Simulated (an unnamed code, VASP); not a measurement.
# Cross-check of BiAs between VASP and the unnamed code, part 2 of 2

Aim: how closely do two programs agree when they are given the same cell, functional and k mesh? Of the first pair: The structure shown is the start of the unnamed-code relaxation below; VASP solves that cell, so the two are compared at the walk's first step.

VASP 6.6.1 and the unnamed code.

So far: The starting structure; the unnamed code: relaxation, PBEsol; VASP: single point, PBEsol, start cell, pair 1.

## Step 3: VASP: single point, PBEsol, start cell, pair 1 (continued)

Level of this step: PBEsol; plane waves and PAW (As, Bi_d) (VASP).

Numbers of over 12 decimals in the logs are rounded to 6 here.

From OUTCAR (step 3):

```text
ion  position               nearest neighbor table
   1  0.333  0.667  0.476-   2 2.66   2 2.66   2 2.66
   2  0.667  0.333  0.524-   1 2.66   1 2.66   1 2.66

  LATTYP: Found a hexagonal cell.
 ALAT       =     3.8471540000
 C/A-ratio  =     7.8239654560

 Subroutine GETGRP returns: Found  6 space group operations
 (whereof  6 operations were pure point group operations)

The static configuration has the point symmetry C_3v.

 Found      7 irreducible k-points:

   k-points           NKPTS =      7   k-points in BZ     NKDIM =      7   number of bands    NBANDS=     16

   dimension x,y,z NGX =    28 NGY =   28 NGZ =  196
   dimension x,y,z NGXF=    56 NGYF=   56 NGZF=  392

   ENCUT  =  400.0 eV  29.40 Ry    5.42 a.u.   6.27  6.27 49.09*2*pi/ulx,y,z

   NELECT =      20.0000    total number of electrons

 k-points in reciprocal lattice and weights: Automatic mesh
   0.00000000  0.00000000  0.00000000       0.028
   0.16666667  0.00000000  0.00000000       0.167
   0.33333333  0.00000000  0.00000000       0.167
   0.50000000 -0.00000000  0.00000000       0.083
   0.16666667  0.16666667  0.00000000       0.167
   0.33333333  0.16666667  0.00000000       0.333
   0.33333333  0.33333333  0.00000000       0.056

 dipolmoment           0.000000      0.000000     -0.064943 electrons x Angstroem

 average (electrostatic) potential at core
       1 -57.2639       2-113.5846

 E-fermi :  -2.8436

 k-point     1 :       0.0000    0.0000    0.0000
  band No.  band energies     occupation
    ...
      6     -16.9453      2.00000
      7     -10.9412      2.00000
      8      -3.9943      2.00000
      9      -3.4862      2.00000
     10      -3.4862      2.00000
     11      -2.2010      0.00000
     12       0.1107      0.00000
     13       0.1107      0.00000
     14       0.7246      0.00000
     15       1.2697      0.00000
    ...

 k-point     2 :       0.1667    0.0000    0.0000
  band No.  band energies     occupation
    ...
      6     -16.5963      2.00000
      7     -10.9960      2.00000
      8      -5.5876      2.00000
      9      -4.0944      2.00000
     10      -3.8719      2.00000
     11      -1.5459      0.00000
     12       0.0548      0.00000
     13       0.6576      0.00000
     14       1.1845      0.00000
     15       1.6559      0.00000
    ...

 k-point     3 :       0.3333    0.0000    0.0000
  band No.  band energies     occupation
    ...
      6     -15.6150      2.00000
      7     -11.7169      2.00000
      8      -6.9361      2.00000
      9      -4.9385      2.00000
     10      -4.2885      2.00000
     11      -2.0905      0.00000
     12       0.0588      0.00000
     13       1.0159      0.00000
     14       2.0532      0.00000
     15       2.7284      0.00000
    ...

  Total        1.9341297      1.9341296      1.9567531      0.0000000      0.0000000      0.0000000
  in kB        8.0319301      8.0319296      8.1258792      0.0000000      0.0000000      0.0000000
  external PRESSURE =       8.0632463 kB  Pullay stress =       0.0000000 kB

  energy-cutoff  :      400.00
  volume of cell :      385.81
      direct lattice vectors                 reciprocal lattice vectors
     3.847154000  0.000000000  0.000000000     0.259932407  0.150072050  0.000000000
    -1.923577000  3.331733000  0.000000000     0.000000000  0.300144099  0.000000000
     0.000000000  0.000000000 30.100000000     0.000000000  0.000000000  0.033222591

 POSITION                                       TOTAL-FORCE (eV/Angst)
 -----------------------------------------------------------------------------------
      0.00000      2.22116     14.32037        -0.000000     -0.000000     -1.358153
      1.92358      1.11058     15.77963         0.000000      0.000000      1.358153
 -----------------------------------------------------------------------------------
    total drift:                               -0.000000     -0.000434     -0.000054

  FREE ENERGIE OF THE ION-ELECTRON SYSTEM (eV)
  ---------------------------------------------------
  free  energy   TOTEN  =        -8.8910505108 eV

  energy  without entropy=       -8.8910505108  energy(sigma->0) =       -8.89105051

 vacuum level on the upper side and lower side of the slab         1.043         1.960

 total charge
# of ion       s       p       d       tot
------------------------------------------
    1        1.295   1.437   0.033   2.765
    2        1.507   1.461   9.938  12.906
--------------------------------------------------
tot          2.802   2.898   9.971  15.671

[... 3 further parts left out ...]
```

The gap is read on the k-mesh alone, so it is an upper bound where the band edges lie off the mesh. The PAW data sets were made with PBE, which is usual practice but a small mismatch for other functionals.

## Step 4: Comparison

Known differences besides the potentials themselves: the unnamed code cuts the interaction across the vacuum, VASP repeats the sheet with a dipole correction (LDIPOL); the data sets hold 30 valence electrons in the unnamed code (on its PAW soft_1 files) and 20 in VASP; the cutoff is 420 eV in the unnamed code and 400 eV in VASP; the unnamed code makes its cores anew for this functional, VASP keeps those of its PBE data sets. Total energies have different zeros and are not compared.

Forces (eV/Å; atoms numbered as in POSCAR):

| atom | unnamed code x, y, z | VASP x, y, z |
| --- | --- | --- |
| As1 | 0.000, 0.000, -1.300 | 0.000, 0.000, -1.358 |
| Bi2 | 0.000, 0.000, 1.300 | 0.000, 0.000, 1.358 |

The forces differ by 34 meV/Å r.m.s., which is 4.3 % of the r.m.s. force of 0.784 eV/Å (both taken over all components). Where the cell holds vacuum, a pressure given here is an average over it and none of the material.

## Step 5: unnamed code: relaxation, PBEsol

This run makes the geometry at which the two programs are then compared.

The structure compared here is the end of the unnamed-code relaxation.

This is the run of step 2 again, met here at its other cell.

## Step 6: VASP: single point, PBEsol, relaxed cell, pair 2

The same cell, functional, mesh and smearing now go to VASP, with its own data sets.

Input file INCAR:

```
SYSTEM = BiAs
PREC = Accurate
ENCUT = 400
EDIFF = 1E-06
NELM = 120
ISMEAR = -1
SIGMA = 0.02
LREAL = .FALSE.
ALGO = Normal
GGA = PS
NBANDS = 16
LORBIT = 11
LWAVE = .FALSE.
LCHARG = .FALSE.
ISIF = 2
LDIPOL = .TRUE.
IDIPOL = 3
DIPOL = 0.5 0.5 0.5
LVHAR = .TRUE.
LASPH = .TRUE.
GGA_COMPAT = .FALSE.
EFERMI = MIDGAP
NELMDL = -8
```

Input file POSCAR:

```
BiAs
1.0
    3.9304314177      0.0000000000      0.0000000000
   -1.9652157088      3.4038534556      0.0000000000
    0.0000000000      0.0000000000     30.1000000000
As Bi
1 1
Direct
    0.3333333333      0.6666666667      0.4743359473
    0.6666666667      0.3333333333      0.5256640527
```

Input file KPOINTS:

```
Automatic mesh
0
Gamma
6 6 1
0 0 0
```

PAW data sets: As and Bi_d (PBE family, release 64).

Started as:

```bash
mpirun -np 1 vasp_std
```

What it wrote:

```text
[banner, memory and clock lines left out]
running    1 mpi-ranks, on    1 nodes
[...]
[... a notice as in an earlier step ...]

 LDA part: xc-table for (Slater+PW92), standard interpolation
 POSCAR, INCAR and KPOINTS ok, starting setup
[...]
entering main loop
       N       E                     dE             d eps       ncg     rms          rms(c)
DAV:   1     0.118915332826E+03    0.11892E+03   -0.73355E+03   280   0.696E+02
DAV:   2     0.340650083316E+00   -0.11857E+03   -0.11777E+03   272   0.222E+02
DAV:   3    -0.898862489258E+01   -0.93293E+01   -0.93079E+01   320   0.681E+01
DAV:   4    -0.922849482851E+01   -0.23987E+00   -0.23985E+00   304   0.124E+01
[...]
DAV:  23    -0.899020445630E+01   -0.28130E-05   -0.71177E-08   216   0.103E-03    0.269E-04
DAV:  24    -0.899020647240E+01   -0.20161E-05   -0.54014E-08   192   0.760E-04    0.125E-04
DAV:  25    -0.899020707469E+01   -0.60228E-06   -0.95231E-09   216   0.433E-04
   1 F= -.89902071E+01 E0= -.89902071E+01  d E =-.876546E-13
```

From OUTCAR (step 6):

```text
  Total        0.0143120      0.0143120      0.0414919      0.0000000      0.0000000      0.0000000
  in kB        0.0569420      0.0569420      0.1650808      0.0000000      0.0000000      0.0000000
  external PRESSURE =       0.0929883 kB  Pullay stress =       0.0000000 kB

 POSITION                                       TOTAL-FORCE (eV/Angst)
 -----------------------------------------------------------------------------------
     -0.00000      2.26924     14.27751         0.000000      0.000000     -0.044039
      1.96522      1.13462     15.82249        -0.000000      0.000000      0.044039
 -----------------------------------------------------------------------------------
    total drift:                               -0.000000      0.000000     -0.000692

  FREE ENERGIE OF THE ION-ELECTRON SYSTEM (eV)
  ---------------------------------------------------
  free  energy   TOTEN  =        -8.9902070747 eV

  energy  without entropy=       -8.9902070747  energy(sigma->0) =       -8.99020707

[... 1 part as in an earlier step ...]

[... 2 further parts left out ...]
[key lines of the parts left out:]
E-fermi :  -2.8042
```

## Step 7: Differences

What differs besides the data sets and the points named for the pairs above, as far as they apply: the data sets hold 30 valence electrons in the unnamed code (on its PAW soft_1 files) and 20 in VASP. Total energies have different zeros and are not compared.

Compared:

| quantity | unnamed code | VASP | difference |
| --- | --- | --- | --- |
| gap on the k mesh (eV) | 1.118 | 1.109 | +0.009 |

Forces (eV/Å; atoms numbered as in POSCAR):

| atom | unnamed code x, y, z | VASP x, y, z |
| --- | --- | --- |
| As1 | 0.000, 0.000, -0.004 | 0.000, 0.000, -0.044 |
| Bi2 | 0.000, 0.000, 0.004 | 0.000, 0.000, 0.044 |

The forces differ by 23 meV/Å r.m.s., where the r.m.s. force is 0.002 eV/Å in the unnamed code and 0.025 eV/Å in VASP: the atoms lie near their places of rest in the unnamed code, so a percentage would say little (all taken over all components). A gap on the mesh is an upper bound, since the band edges may lie between its points; neither run holds spin-orbit coupling, which can move the band edges of a compound of Bi. Where the cell holds vacuum, a pressure given here is an average over it and none of the material.

## Step 8: Outcome

| Property | Result |
| --- | --- |
| r.m.s. force difference (single point, PBEsol, start cell, pair 1) | 4.3 % of the r.m.s. force |
| r.m.s. force difference (single point, PBEsol, relaxed cell, pair 2) | 23 meV/Å |

What this shows: The r.m.s. force difference is 23 meV/Å (single point, PBEsol, relaxed cell, pair 2), beyond the 12 meV/Å picked in this series as the mark of a large difference. The data sets hold unlike numbers of valence electrons (30 in the unnamed code and 20 in VASP), so part of the differences may come from the potentials. What causes the difference of the single point, PBEsol, start cell, pair 1 pair stays open here. What causes the difference of the single point, PBEsol, relaxed cell, pair 2 pair stays open here. How closely two codes agree says nothing of how well the functional describes the real material.

[Lines on the potential files, build, host, timing and source positions are cut from VASP's logs without a mark.]

[Logs are printed without paths, hosts, clocks, repeated set-up lines and the standing remarks that a program may print on its own settings, such as how far it seeks lower states.]

[Hosts, paths, dates, database ids (printed as entryN), source tags and the programs' standing remarks are cut or masked in the printed files.]

[VASP runs that did not converge can be left out without a line of their own.]
